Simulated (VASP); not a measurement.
Method: PBEsol GGA, VASP's PBE PAW potentials (set 64) (plane waves; VASP 6.6.1).

Gaps are without spin-orbit coupling.

Q: Order these relaxed crystals by band gap, smallest first: CuCl, F-43m (216); ZrO2, Fm-3m (225); ZrO2, P2_1/c (14); CdS, F-43m (216).

A: CuCl, F-43m (216) (0.56 eV), CdS, F-43m (216) (1.01 eV), ZrO2, Fm-3m (225) (3.31 eV), ZrO2, P2_1/c (14) (3.58 eV)
